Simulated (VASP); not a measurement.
Input of a VASP 6.6.1 run:

The input INCAR:

```
SYSTEM = SrNbO3
PREC = Accurate
ENCUT = 600
EDIFF = 1E-7
ISMEAR = 0
SIGMA = 0.03
LREAL = .False.
LASPH = .True.
NELM = 80
ALGO = Normal
ISIF = 3
LWAVE = .False.
LCHARG = .False.
METAGGA = R2SCAN
LMIXTAU = .True.
IBRION = 2
NSW = 90
EDIFFG = -0.005
```

The input KPOINTS:

```
regular mesh
0
Gamma
  8 8 8
  0 0 0
```

The input POSCAR:

```
SrNbO3                                  
1.0
    4.0372437699      0.0000000000     -0.0000000000
   -0.0000000000      4.0372437699      0.0000000000
    0.0000000000     -0.0000000000      4.0372437699
  Sr              Nb              O             
     1     1     3
Direct
     0.5000000000000000    0.5000000000000000    0.5000000000000000
     0.0000000000000000    0.0000000000000000    0.0000000000000000
     0.5000000000000000    0.0000000000000000    0.0000000000000000
     0.0000000000000000    0.5000000000000000    0.0000000000000000
     0.0000000000000000    0.0000000000000000    0.5000000000000000
```

Potentials or basis: VASP PAW PBE potentials, release 64 (Sr_sv, Nb_sv, O).

The run is started by

```console
$ cat potpaw_PBE.64/Sr_sv/POTCAR potpaw_PBE.64/Nb_sv/POTCAR potpaw_PBE.64/O/POTCAR > POTCAR
$ mpirun -np 1 vasp_std > vasp.out
```

**Question.** What does it give for the band gap on the k mesh?

**Answer.** None (metal or under the smearing width).

Final structure:
```
Sr Nb O
1.0
     4.03724    0.00000    0.00000
     0.00000    4.03724    0.00000
     0.00000    0.00000    4.03724
Sr Nb O
1 1 3
Direct
  0.50000 0.50000 0.50000
  0.00000 0.00000 0.00000
  0.50000 0.00000 0.00000
  0.00000 0.50000 0.00000
  0.00000 0.00000 0.50000
```

Caveat: the relaxation stopped at its first step, so nothing moved; an odd number of electrons without spin polarisation forces a metal; a magnetic or distorted state may lie lower.

Timing: the r2SCAN cell relaxation behind this (5 atoms in its input) took 3.5 min (wall time) on one MPI rank of AMD EPYC 9R45 (Zen 5). The host was shared with other jobs, which can slow a run.
